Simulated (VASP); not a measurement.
OSZICAR of a VASP run on Sn:

File OSZICAR:
```
       N       E                     dE             d eps       ncg     rms          rms(c)
DAV:   1    -0.194592750971E+03   -0.19459E+03   -0.13450E-05  1456   0.217E-02    0.126E-03
DAV:   2    -0.194592748982E+03    0.19894E-05   -0.10897E-06  1044   0.969E-03    0.541E-04
DAV:   3    -0.194592752028E+03   -0.30459E-05   -0.54450E-07  1033   0.501E-03    0.412E-04
DAV:   4    -0.194592748874E+03    0.31535E-05   -0.58167E-07  1030   0.541E-03    0.307E-04
DAV:   5    -0.194592750240E+03   -0.13661E-05   -0.34700E-07  1022   0.434E-03    0.191E-04
DAV:   6    -0.194592751695E+03   -0.14542E-05   -0.29089E-07   982   0.396E-03    0.650E-05
DAV:   7    -0.194592749715E+03    0.19794E-05   -0.23055E-07   982   0.343E-03    0.956E-05
DAV:   8    -0.194592750640E+03   -0.92453E-06   -0.12288E-07   942   0.223E-03
   1 F= -.19459275E+03 E0= -.19459459E+03  d E =0.552768E-02
```

Which electronic solver shows in the log?

It is blocked Davidson (ALGO = Normal, or the opening steps of other solvers). The INCAR had ALGO = Normal.

Can the final energy be trusted as converged?

The calculation finished and met its thresholds. It stopped with EDIFF = 1E-6, NELM = 100 (r2SCAN meta-GGA, plane waves, VASP's PBE PAW potentials (set 64)). This is a static run at fixed atoms, so only the electronic energy is converged; forces of up to 0.03 eV/Å remain on the atoms.

The cell is a thin slab with vacuum, built from Sn (diamond, grey tin, stable below 13 °C): (110) face.
